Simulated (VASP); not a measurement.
# Ba in VASP: further runs

Ba is run at these levels: PBE; tasks: single point.

All numbers are computed with VASP 6.6.1; they aren't measurements. Logs are shortened: lines on timing, memory, paths and dates and some standing lists are left out, and cuts for length are marked.

## 1. The cell of the first run

The cell holds a slab with vacuum, 8 atoms: a = 3.966 Å, b = 3.841 Å, c = 32.308 Å, α = 90.00°, β = 90.00°, γ = 57.72°.

## 2. Single point, PBE

Input file INCAR:

```
SYSTEM = Ba
ALGO = Normal
EDIFF = 1E-6
ENCUT = 520
GGA = PE
ISIF = 2
ISMEAR = -1
LASPH = .True.
LCHARG = .False.
LREAL = .False.
LWAVE = .False.
NBANDS = 50
NELM = 80
PREC = Accurate
SIGMA = 0.1
```

Input file KPOINTS:

```
k-points
0
Gamma
  4 5 1
  0 0 0
```

Input file POSCAR:

```
Ba
1.0
   -3.9664020000      0.0000000000      0.0000000000
   -2.0513990000      3.2471520000      0.0000000000
    0.0000000000      0.0000000000    -32.3084620000
Ba
8
Direct
    0.0125790749      0.9164557126      0.8568871833
    0.9897656066      0.0735940295      0.4659866508
    0.9751061066      0.0464425441      0.6520203283
    0.9643188849      0.1746099351      0.2722301359
    0.5879861138      0.7102673358      0.9426395165
    0.6758674984      0.6712140362      0.5631030347
    0.2680895952      0.2826972683      0.7562246077
    0.2872596101      0.5127129866      0.3569095304
```

Potentials or basis: VASP PAW PBE potentials, release 64 (Ba_sv).

On the command line:

```bash
$ cat potpaw_PBE.64/Ba_sv/POTCAR > POTCAR
$ mpirun -np 1 vasp_std > vasp.out
```

OUTCAR:

```text
SYSTEM = Ba
   EDIFF = 1E-6
   ENCUT = 520
   GGA = PE
   ISIF = 2
   ISMEAR = -1
   LASPH = .True.
   LREAL = .False.
   NELM = 80
   PREC = Accurate

 ion  position               nearest neighbor table
   1  0.013  0.916  0.857-   5 3.40   5 3.54   5 3.78   7 3.86   7 3.89   7 4.10
   2  0.990  0.074  0.466-   6 3.69   6 3.89   8 3.97   6 3.98   8 4.24   8 4.33
   3  0.975  0.046  0.652-   6 3.52   6 3.68   6 3.71   7 3.83   7 4.16   7 4.20
   4  0.964  0.175  0.272-   8 3.48   8 3.55   8 3.56
   5  0.588  0.710  0.943-   1 3.40   1 3.54   1 3.78
   6  0.676  0.671  0.563-   3 3.52   3 3.68   2 3.69   3 3.71   2 3.89   2 3.98
   7  0.268  0.283  0.756-   3 3.83   1 3.86   1 3.89   1 4.10   3 4.16   3 4.20
   8  0.287  0.513  0.357-   4 3.48   4 3.55   4 3.56   2 3.97   2 4.24   2 4.33

  LATTYP: Found a simple monoclinic cell.
 ALAT       =     3.7697788531
 B/A-ratio  =     8.5703865556
 C/A-ratio  =     1.0188565034
 COS(beta)  =    -0.4569007808

  Lattice vectors:

 A1 = (  -1.9150030000,  -3.2471520000,   0.0000000000)
 A2 = (   0.0000000000,   0.0000000000,  32.3084620000)
 A3 = (  -2.0513990000,   3.2471520000,   0.0000000000)

Analysis of symmetry for initial positions (statically):
=====================================================================
 Subroutine PRICEL returns:
 Original cell was already a primitive cell.

 Routine SETGRP: Setting up the symmetry group for a
 simple monoclinic supercell.

 Subroutine GETGRP returns: Found  1 space group operations
 (whereof  1 operations were pure point group operations)
 out of a pool of  4 trial point group operations.

The static configuration has the point symmetry C_1 .

Analysis of symmetry for dynamics (positions and initial velocities):
=====================================================================
 Subroutine PRICEL returns:
 Original cell was already a primitive cell.

 Routine SETGRP: Setting up the symmetry group for a
 simple monoclinic supercell.

 Subroutine GETGRP returns: Found  1 space group operations
 (whereof  1 operations were pure point group operations)
 out of a pool of  4 trial point group operations.

The dynamic configuration has the point symmetry C_1 .

 Subroutine INISYM returns: Found  1 space group operations
 (whereof  1 operations are pure point group operations),
 and found     1 'primitive' translations

----------------------------------------------------------------------------------------

                                     Primitive cell

  volume of cell :     416.1172

  direct lattice vectors                    reciprocal lattice vectors
    -3.966402000  0.000000000  0.000000000    -0.252117662 -0.159276166  0.000000000
    -2.051399000  3.247152000  0.000000000     0.000000000  0.307962177  0.000000000
     0.000000000  0.000000000-32.308462000     0.000000000  0.000000000 -0.030951644

  length of vectors
     3.966402000  3.840863701 32.308462000     0.298215044  0.307962177  0.030951644

  position of ions in fractional coordinates (direct lattice)
     0.012579075  0.916455713  0.856887183
     0.989765607  0.073594030  0.465986651
     0.975106107  0.046442544  0.652020328
     0.964318885  0.174609935  0.272230136
     0.587986114  0.710267336  0.942639517
     0.675867498  0.671214036  0.563103035
     0.268089595  0.282697268  0.756224608
     0.287259610  0.512712987  0.356909530

  ion indices of the primitive-cell ions
   primitive index   ion index
                 1           1
                 2           2
                 3           3
                 4           4
                 5           5
                 6           6
                 7           7
                 8           8

----------------------------------------------------------------------------------------

 KPOINTS: k-points

Automatic generation of k-mesh.
 Grid dimensions read from file:
 generate k-points for:    4    5    1

 Generating k-lattice:

  Cartesian coordinates                     Fractional coordinates (reciprocal lattice)
    -0.063029416 -0.039819041  0.000000000     0.250000000  0.000000000  0.000000000
     0.000000000  0.061592435  0.000000000     0.000000000  0.200000000  0.000000000
     0.000000000  0.000000000 -0.030951644     0.000000000  0.000000000  1.000000000

  Length of vectors
     0.074553761  0.061592435  0.030951644

  Shift w.r.t. Gamma in fractional coordinates (k-lattice)
     0.000000000  0.000000000  0.000000000

 Subroutine IBZKPT returns following result:
 ===========================================

 Found     11 irreducible k-points:

 Following reciprocal coordinates:
            Coordinates               Weight
  0.000000  0.000000  0.000000      1.000000
  0.250000  0.000000  0.000000      2.000000
  0.500000  0.000000  0.000000      1.000000
  0.000000  0.200000  0.000000      2.000000
  0.250000  0.200000  0.000000      2.000000
  0.500000  0.200000  0.000000      2.000000
 -0.250000  0.200000  0.000000      2.000000
  0.000000  0.400000  0.000000      2.000000
  0.250000  0.400000  0.000000      2.000000
  0.500000  0.400000  0.000000      2.000000
 -0.250000  0.400000  0.000000      2.000000
   k-points           NKPTS =     11   k-points in BZ     NKDIM =     11   number of bands    NBANDS=     50
   number of dos      NEDOS =    301   number of ions     NIONS =      8
   total plane-waves  NPLWV = 216000
   dimension x,y,z NGX =    30 NGY =   30 NGZ =  240
   dimension x,y,z NGXF=    60 NGYF=   60 NGZF=  480
   ions per type =               8
   NGX,Y,Z   is equivalent  to a cutoff of  12.57, 12.99, 12.35 a.u.
   NGXF,Y,Z  is equivalent  to a cutoff of  25.15, 25.97, 24.70 a.u.
 SYSTEM =  Ba
   PREC   = accura    normal or accurate (medium, high low for compatibility)
   ISTART =      0    job   : 0-new  1-cont  2-samecut
   ICHARG =      2    charge: 1-file 2-atom 10-const
   ISPIN  =      1    spin polarized calculation?
   LNONCOLLINEAR =      F non collinear calculations
   LSORBIT =      F    spin-orbit coupling
   LASPH  =      T    aspherical Exc in radial PAW
   ENCUT  =  520.0 eV  38.22 Ry    6.18 a.u.   7.37  7.14 60.07*2*pi/ulx,y,z
   NELM   =     80;   NELMIN=  2; NELMDL= -5     # of ELM steps
   EDIFF  = 0.1E-05   stopping-criterion for ELM
   LREAL  =      F    real-space projection
   EDIFFG = 0.1E-04   stopping-criterion for IOM
   NSW    =      0    number of steps for IOM
   IBRION =     -1    ionic relax: 0-MD 1-quasi-New 2-CG
   NFREE  =      0    steps in history (QN), initial steepest desc. (CG)
   ISIF   =      2    stress and relaxation
   ISYM   =      2    0-nonsym 1-usesym 2-fastsym
   POTIM  = 0.5000    time-step for ionic-motion
   TEBEG  =    0.0;   TEEND  =   0.0 temperature during run
   PSTRESS=    0.0 pullay stress
   NELECT =      80.0000    total number of electrons
   NUPDOWN=      -1.0000    fix difference up-down
   EMIN   =  10.00;   EMAX   =-10.00  energy-range for DOS
   EFERMI =   0.00;   METHOD = LEGACY
   ISMEAR =    -1;   SIGMA  =   0.10  broadening in eV -4-tet -1-fermi 0-gaus
   EFERMI_NEDOS =   21; number of points for ismear=-14 and -15
   IALGO  =     38    algorithm
   IMIX   =      4    mixing-type and parameters
     AMIX     =   0.40;   BMIX     =  1.00
     AMIX_MAG =   1.60;   BMIX_MAG =  1.00
  volume/ion in A,a.u.               =      52.01       351.01
  Fermi-wavevector in a.u.,A,eV,Ry     =   0.944857  1.785522 12.146677  0.892756
  Thomas-Fermi vector in A             =   2.072703
   LORBIT       =      0    0 simple, 1 ext, 2 COOP (PROOUT), +10 PAW based schemes
   GGA     = PE    functional components
   LHFCALC =     F    Hartree Fock is set to
   AEXX    =    0.0000 exact exchange contribution
   IVDW    =     0    specifies the selected vdW correction
   LEPSILON=     F    determine dielectric tensor
   LRPA    =     F    only Hartree local field effects (RPA)
 non-spin polarized calculation
  energy-cutoff  :      520.00
  volume of cell :      416.12
 maximum number of plane-waves:     11252
 NGX is ok and might be reduce to    30
   NGX = 15   NGY = 15   NGZ =121

 number of electron      79.9999999 magnetization

 Free energy of the ion-electron system (eV)
  ---------------------------------------------------
  ext. energy  EPLUGINS =         0.00000000
  ---------------------------------------------------
  free energy    TOTEN  =       -11.06699364 eV

  energy without entropy =      -10.67827684  energy(sigma->0) =      -10.87263524

 E-fermi :   2.1878     XC(G=0):  -7.4258

 val. band max:        2.1567639636   @ k =   0.5000   0.2000   0.0000
 cond. band min:       2.2220820148   @ k =   0.2500   0.0000   0.0000
 fundamental gap:      0.0653180511
 Fermi energy:         2.1877852500

 k-point     1 :       0.0000    0.0000    0.0000
  band No.  band energies     occupation
      1     -26.5291      2.00000
      2     -26.4866      2.00000
      3     -26.3063      2.00000
      4     -26.2546      2.00000
      5     -26.1960      2.00000
      6     -26.0770      2.00000
[... 42 lines left out ...]
     49       3.8502      0.00000
     50       4.0213      0.00000

 k-point     2 :       0.2500    0.0000    0.0000
  band No.  band energies     occupation
      1     -26.4245      2.00000
      2     -26.3818      2.00000
      3     -26.2119      2.00000
      4     -26.1655      2.00000
      5     -26.1096      2.00000
      6     -26.0203      2.00000
[... 42 lines left out ...]
     49       3.4042      0.00001
     50       3.8644      0.00000

 k-point     3 :       0.5000    0.0000    0.0000
  band No.  band energies     occupation
      1     -26.3122      2.00000
      2     -26.2692      2.00000
      3     -26.1168      2.00000
      4     -26.0708      2.00000
      5     -26.0108      2.00000
      6     -25.9671      2.00000
[... 413 lines left out ...]
     49       3.8511      0.00000
     50       3.9842      0.00000

 k-point    11 :      -0.2500    0.4000    0.0000
  band No.  band energies     occupation
      1     -26.2754      2.00000
      2     -26.2551      2.00000
      3     -26.0868      2.00000
      4     -26.0368      2.00000
      5     -25.9641      2.00000
      6     -25.9520      2.00000
[... 42 lines left out ...]
     49       3.4180      0.00001
     50       3.6299      0.00000

------------------------ aborting loop because EDIFF is reached ----------------------------------------

  FORCE on cell =-STRESS in cart. coord.  units (eV):
  Direction    XX          YY          ZZ          XY          YZ          ZX
  --------------------------------------------------------------------------------------
  -------------------------------------------------------------------------------------
  Total       10.9568620     15.9659866     13.1231414      0.9638193      0.2709473      0.4517066
  in kB       42.1872427     61.4738923     50.5280757      3.7109966      1.0432291      1.7392075
  external PRESSURE =      51.3964036 kB  Pullay stress =       0.0000000 kB

 VOLUME and BASIS-vectors are now :
 -----------------------------------------------------------------------------
  energy-cutoff  :      520.00
  volume of cell :      416.12
      direct lattice vectors                 reciprocal lattice vectors
    -3.966402000  0.000000000  0.000000000    -0.252117662 -0.159276166  0.000000000
    -2.051399000  3.247152000  0.000000000     0.000000000  0.307962177  0.000000000
     0.000000000  0.000000000-32.308462000     0.000000000  0.000000000 -0.030951644

 POSITION                                       TOTAL-FORCE (eV/Angst)
 -----------------------------------------------------------------------------------
     -1.92991      2.97587    -27.68471         0.080975      0.066738      0.621574
     -4.07678      0.23897    -15.05531         0.001755     -0.035954      0.429860
     -3.96293      0.15081    -21.06577         0.042891     -0.141712     -0.537021
     -4.18307      0.56698     -8.79534        -0.007198      0.111463      0.984896
     -3.78923      2.30635    -30.45523        -0.071395     -0.040405     -1.074494
     -4.05769      2.17953    -18.19299        -0.002402      0.245330      0.286112
     -1.64328      0.91796    -24.43245        -0.064044     -0.033785      0.119032
     -2.19117      1.66486    -11.53120         0.019418     -0.171676     -0.829958
 -----------------------------------------------------------------------------------
    total drift:                                0.000108      0.000053      0.000259

  FREE ENERGIE OF THE ION-ELECTRON SYSTEM (eV)
  ---------------------------------------------------
  free  energy   TOTEN  =       -11.0669936387 eV

  energy  without entropy=      -10.6782768400  energy(sigma->0) =      -10.87263524
```

It took 5.8 min on 1 thread of Intel Xeon 6975P-C (Granite Rapids), shared host; peak memory 0.56 GiB.

Results:

```
Free energy            : -11.0670 eV
Largest force          : 1.078 eV/Å
Band gap on the k mesh : zero (bands 40 and 41 overlap by 0.66 eV)
```

Forces on the atoms (eV/Å):
```
Ba   0.081  0.067  0.622
Ba   0.002 -0.036  0.430
Ba   0.043 -0.142 -0.537
Ba  -0.007  0.111  0.985
Ba  -0.071 -0.040 -1.074
Ba  -0.002  0.245  0.286
Ba  -0.064 -0.034  0.119
Ba   0.019 -0.172 -0.830
```

Caveat: the k points lie up to 0.42 Å⁻¹ apart, too coarse for converged energies and pressures of a metal; there is no dipole correction, which matters where the two faces differ; spin-orbit coupling is left out, which moves the levels of the heavy elements.

## 3. Single point, PBE

Input file INCAR:

```
SYSTEM = Ba
PREC = Accurate
ENCUT = 520
EDIFF = 1E-6
ISMEAR = -1
SIGMA = 0.1
LREAL = .False.
LASPH = .True.
NELM = 60
ALGO = Normal
ISIF = 2
LWAVE = .False.
LCHARG = .False.
GGA = PE
NBANDS = 50
```

Input file KPOINTS:

```
Automatic mesh
0
Gamma
  4 5 1
  0 0 0
```

Input file POSCAR:

```
Ba
1.0
   -3.9664020000      0.0000000000      0.0000000000
   -2.0513990000      3.2471520000      0.0000000000
    0.0000000000      0.0000000000    -32.3084620000
Ba
8
Direct
    0.9997175126      0.9157489394      0.8560396654
    0.0067673614      0.0679145910      0.4637656847
    0.9802100157      0.0226484624      0.6542162855
    0.9584098864      0.1814713324      0.2708668707
    0.5839691095      0.7214251135      0.9474655587
    0.6713099227      0.6737587276      0.5610048228
    0.2675450319      0.2976811680      0.7547704375
    0.2930444065      0.5073455139      0.3578716932
```

Potentials or basis: VASP PAW PBE potentials, release 64 (Ba_sv).

On the command line:

```bash
$ cat potpaw_PBE.64/Ba_sv/POTCAR > POTCAR
$ mpirun -np 1 vasp_std > vasp.out
```

Run time: 5.7 min. Hardware: 1 thread of Intel Xeon 6975P-C (Granite Rapids), shared host; peak memory 0.54 GiB.

The run converged. Its results:

```
Free energy            : -11.3806 eV
Largest force          : 0.909 eV/Å
Band gap on the k mesh : zero (bands 40 and 41 overlap by 0.67 eV)
```

Forces on the atoms (eV/Å):
```
Ba   0.029  0.054  0.387
Ba   0.008 -0.012  0.345
Ba   0.037 -0.062 -0.251
Ba  -0.017  0.093  0.904
Ba  -0.022 -0.009 -0.815
Ba  -0.007  0.171  0.113
Ba  -0.058 -0.067 -0.026
Ba   0.031 -0.169 -0.657
```

Levels at points of the mesh, in eV from the Fermi level:
```tsv
k point	band 38	band 39	band 40	band 41	band 42	band 43
(0.00, 0.00, 0.00)	-1.24	-1.16	-1.15	0.25	0.41	1.28
(0.50, 0.00, 0.00)	-0.88	-0.71	-0.56	-0.45	-0.31	-0.18
```

Caveat: the k points lie up to 0.42 Å⁻¹ apart, too coarse for converged energies and pressures of a metal; there is no dipole correction, which matters where the two faces differ; spin-orbit coupling is left out, which moves the levels of the heavy elements.

## 4. Single point, PBE

Input file INCAR:

```
SYSTEM = Ba
PREC = Accurate ; ENCUT = 520
EDIFF = 1E-7 ; ISMEAR = -1
SIGMA = 0.1 ; LREAL = .FALSE.
LASPH = .TRUE. ; NELM = 80
ALGO = Normal ; ISIF = 2
LWAVE = .FALSE. ; LCHARG = .FALSE.
GGA = PE ; NBANDS = 50
```

Input file KPOINTS:

```
regular mesh
0
G
  4 5 1
  0 0 0
```

Input file POSCAR:

```
Ba
1.0
   -3.9664020000      0.0000000000      0.0000000000
   -2.0513990000      3.2471520000      0.0000000000
    0.0000000000      0.0000000000    -32.3084620000
Ba
8
Direct
    0.9869698896      0.9159118514      0.8547602792
    0.0225593695      0.0624673560      0.4612380187
    0.9850108117      0.9996076562      0.6565864695
    0.9524498568      0.1891494454      0.2684449356
    0.5806297776      0.7316060351      0.9530528256
    0.6658109293      0.6786993649      0.5589084371
    0.2682393213      0.3106226626      0.7534462953
    0.2993027866      0.4999294767      0.3595637886
```

On the command line:

```bash
$ cat potpaw_PBE.64/Ba_sv/POTCAR > POTCAR
$ mpirun -np 1 vasp_std > vasp.out
```

Run time: 6 min. Hardware: 1 thread of Intel Xeon 6975P-C (Granite Rapids), shared host; peak memory 0.52 GiB.

It converged, with:

```
Free energy            : -11.6421 eV
Largest force          : 0.770 eV/Å
Band gap on the k mesh : zero (bands 40 and 41 overlap by 0.65 eV)
```

Forces in eV/Å, atoms in the order of the input:
```
Ba   0.001  0.056  0.093
Ba   0.013  0.024  0.185
Ba   0.027 -0.006  0.051
Ba  -0.022  0.074  0.766
Ba   0.000  0.005 -0.524
Ba  -0.012  0.127 -0.046
Ba  -0.046 -0.104 -0.156
Ba   0.038 -0.176 -0.370
```

Levels at points of the mesh, in eV from the Fermi level:
| k point | band 37 | band 38 | band 39 | band 40 | band 41 | band 42 | band 43 | band 44 |
| --- | --- | --- | --- | --- | --- | --- | --- | --- |
| (0.00, 0.00, 0.00) | -1.41 | -1.22 | -1.15 | -1.13 | 0.24 | 0.44 | 1.37 | 1.48 |
| (0.50, 0.00, 0.00) | -0.94 | -0.91 | -0.74 | -0.58 | -0.43 | -0.34 | -0.19 | 0.01 |

Caveat: the k points lie up to 0.42 Å⁻¹ apart, too coarse for converged energies and pressures of a metal; there is no dipole correction, which matters where the two faces differ; spin-orbit coupling is left out, which moves the levels of the heavy elements.

## 5. Summary

```csv
cell,gap on the mesh (eV),largest force (eV/Å)
"as given, atomic positions A",none,1.08
"as given, atomic positions B",none,0.91
"as given, atomic positions C",none,0.77
```

Alike in all rows: task single point; level PBE; potentials or basis VASP PAW PBE potentials, release 64 (Ba_sv); no spin polarisation; k mesh 4 × 5 × 1; cutoff (eV) 520; smearing fermi-dirac 0.1 eV.

Caveats: all runs use coarse meshes; there is no dipole correction, which matters where the two faces differ; spin-orbit coupling is left out, which moves the levels of the heavy elements.

Total energies depend on the potentials used, so only differences within one code and one set of settings carry meaning.

The gap in the log of VASP goes by the Fermi energy; the results here count the filled bands.